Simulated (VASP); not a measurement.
Computed with vdW-DF2, VASP's PBE PAW potentials (set 64) (plane waves; VASP).

The input files of a VASP run:

File POSCAR:
```
As
8.9370890
  0.4999999771  -0.2154537459   0.0241422816
  0.4999999771   0.2154537459   0.0241422816
  0.3899420717   0.0000000000   0.3807207503
As
2
Cart
  0.3043823129   0.0000000000   0.0939475368
  1.0855597131  -0.0000000000   0.3350577769
```

INCAR:
```
! general
SYSTEM    =  As
PREC      =  Accurate
ENCUT     =  520   ! plane-wave cut-off (eV)
LREAL     =  F
LASPH     =  T
ICHARG    =  11

! electronic loop
EDIFF     =  1E-7
NELM      =  100   ! most electronic steps
ALGO      =  Normal   ! blocked Davidson
LMAXMIX   =  4

! smearing
ISMEAR    =  0   ! Gaussian
SIGMA     =  0.05

! functional
GGA       =  ML
LUSE_VDW  =  T
AGGAC     =  0.0
ZAB_VDW   =  -1.8867

! output
LWAVE     =  F
LCHARG    =  F
LORBIT    =  11
```

File KPOINTS:
```
k-points along high-symmetry lines
12
Line-mode
Reciprocal
  0.000000   0.000000   0.000000 ! GAMMA
  0.500000   0.500000   0.500000 ! T

  0.500000   0.500000   0.500000 ! T
  0.769824   0.230176   0.500000 ! H_2

  0.500000  -0.230176   0.230176 ! H_0
  0.500000   0.000000   0.000000 ! L

  0.500000   0.000000   0.000000 ! L
  0.000000   0.000000   0.000000 ! GAMMA

  0.000000   0.000000   0.000000 ! GAMMA
  0.365088  -0.365088  -0.000000 ! S_0

  0.634912  -0.000000   0.365088 ! S_2
  0.500000  -0.000000   0.500000 ! F

  0.500000  -0.000000   0.500000 ! F
  0.000000   0.000000   0.000000 ! GAMMA
```

POTCAR, in this order: As (PBE.64 set). Program: vasp_std. Read from the step before: CHGCAR.

Output of the run:

OSZICAR:
```
       N       E                     dE             d eps       ncg     rms          rms(c)
DAV:   1     0.392873501591E+02    0.39287E+02   -0.41281E+03  1512   0.884E+02
DAV:   2    -0.238038634604E+01   -0.41668E+02   -0.40491E+02  2421   0.120E+02
DAV:   3    -0.389793990268E+01   -0.15176E+01   -0.15142E+01  1802   0.286E+01
DAV:   4    -0.390746035864E+01   -0.95205E-02   -0.95135E-02  1862   0.249E+00
DAV:   5    -0.390749958825E+01   -0.39230E-04   -0.39228E-04  1743   0.151E-01
DAV:   6    -0.390749995066E+01   -0.36241E-06   -0.36213E-06  1950   0.125E-02
DAV:   7    -0.390749995496E+01   -0.42994E-08   -0.42961E-08  1732   0.105E-03
   1 F= -.39075000E+01 E0= -.39069291E+01  d E =-.114169E-02
```

### OUTCAR
```
 val. band max:        3.2053076758   @ k =   0.3636   0.0000   0.0000

 cond. band min:       3.2212383232   @ k =   0.4545   0.0000   0.0000



 k-point     1 :       0.0000    0.0000    0.0000
  band No.  band energies     occupation
      1     -10.5858      2.00000
      2      -4.2429      2.00000
      3       0.8332      2.00000
      4       1.7479      2.00000
      5       1.7479      2.00000
      6       4.2293      0.00000
      7       5.4670      0.00000
      8       5.4670      0.00000
      9      10.7542      0.00000

 k-point     2 :       0.0455    0.0455    0.0455
  band No.  band energies     occupation
      1     -10.5794      2.00000
      2      -4.2795      2.00000
      3       0.8780      2.00000
      4       1.7497      2.00000
      5       1.7497      2.00000
      6       4.2282      0.00000
      7       5.4524      0.00000
      8       5.4524      0.00000
      9      10.6616      0.00000

 k-point     3 :       0.0909    0.0909    0.0909
  band No.  band energies     occupation
      1     -10.5607      2.00000
      2      -4.3835      2.00000
      3       1.0060      2.00000
      4       1.7549      2.00000
      5       1.7549      2.00000
      6       4.2251      0.00000
      7       5.4102      0.00000
      8       5.4102      0.00000
      9      10.4959      0.00000

 k-point     4 :       0.1364    0.1364    0.1364
  band No.  band energies     occupation
      1     -10.5306      2.00000
      2      -4.5401      2.00000
      3       1.2002      2.00000
      4       1.7632      2.00000
      5       1.7632      2.00000
      6       4.2197      0.00000
      7       5.3449      0.00000
      8       5.3449      0.00000
      9      10.3392      0.00000

 k-point     5 :       0.1818    0.1818    0.1818
  band No.  band energies     occupation
      1     -10.4908      2.00000
      2      -4.7305      2.00000
      3       1.4384      2.00000
      4       1.7742      2.00000
...
```

The density is held fixed in this step, so its total energy and stress have no physical meaning. The bands leave no gap along this path (a metal), so the lines "val. band max" and "cond. band min" don't mark the edges of a gap.

The compound is As in the a7 structure. It was relaxed first, which changed the volume by +29 %.
